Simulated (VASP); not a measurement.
VASP runs on TaRh3 (space group Pm-3m) share one base input (PBE GGA, plane waves, VASP's PBE PAW potentials (set 64)) and change the settings named in each case.

INCAR:
```
SYSTEM = TaRh3
PREC = Accurate
ENCUT = 400
EDIFF = 1E-6
NELM = 100
ALGO = Normal
LREAL = .FALSE.
LASPH = .TRUE.
ISMEAR = 1
SIGMA = 0.1
GGA = PE
LMAXMIX = 6
LWAVE = .FALSE.
LCHARG = .FALSE.
ISIF = 2
```

**POSCAR**
```
TaRh3
1
    3.8697800000     0.0000000000     0.0000000000
    0.0000000000     3.8697800000     0.0000000000
    0.0000000000     0.0000000000     3.8697800000
Ta Rh
1 3
Direct
  0.0000000000   0.0000000000   0.0000000000
  0.0000000000   0.5000000000   0.5000000000
  0.5000000000   0.0000000000   0.5000000000
  0.5000000000   0.5000000000   0.0000000000
```

**KPOINTS**
```
Automatic mesh
0
Gamma
7 7 7
0 0 0
```

POTCAR, in this order: Ta_pv Rh_pv (PBE.64 set). Program: vasp_std.

```json
[
 {"change": "base run", "E(σ→0) (eV/atom)": "-8.9964", "pressure (GPa)": "3.85", "−TS (eV)": "-0.0033"},
 {"change": "GGA removed, LMIXTAU = .TRUE., METAGGA = SCAN", "E(σ→0) (eV/atom)": "-42.6419", "pressure (GPa)": "-5.98", "−TS (eV)": "-0.0006"},
 {"change": "GGA removed, LMIXTAU = .TRUE., METAGGA = R2SCAN", "E(σ→0) (eV/atom)": "-30.8894", "pressure (GPa)": "-0.73", "−TS (eV)": "-0.0017"},
 {"change": "IVDW = 11", "E(σ→0) (eV/atom)": "-9.6260", "pressure (GPa)": "-5.28", "−TS (eV)": "-0.0033"},
 {"change": "GGA = 91", "E(σ→0) (eV/atom)": "-8.9795", "pressure (GPa)": "5.21", "−TS (eV)": "-0.0044"},
 {"change": "GGA removed, LMIXTAU = .TRUE., METAGGA = TPSS", "E(σ→0) (eV/atom)": "-15.8491", "pressure (GPa)": "0.57", "−TS (eV)": "-0.0022"},
 {"change": "AGGAC = 0.0, GGA = BO, LUSE_VDW = .TRUE., PARAM1 = 0.1833333333, PARAM2 = 0.22", "E(σ→0) (eV/atom)": "-5.7377", "pressure (GPa)": "3.75", "−TS (eV)": "-0.0052"}
]
```
 Energies of different potentials or functionals have different zeros. Unless said otherwise, spin-orbit coupling is left out, though it shifts the bands of the heavy elements here. The base run's pressure lies -0.96 GPa from that at 800 eV (Pulay error).

Left out are runs that ran out of time, are held back, or changed the cell or the kind of run, fixed moments of cells without a moment, rows past the twelfth, gaps on odd meshes, pressures of charged cells and columns that move by less than the noise.

The structure comes from a computed database's TaRh3 entry (Pm-3m); how it stands against other phases isn't given here. The cell was not relaxed at this level.
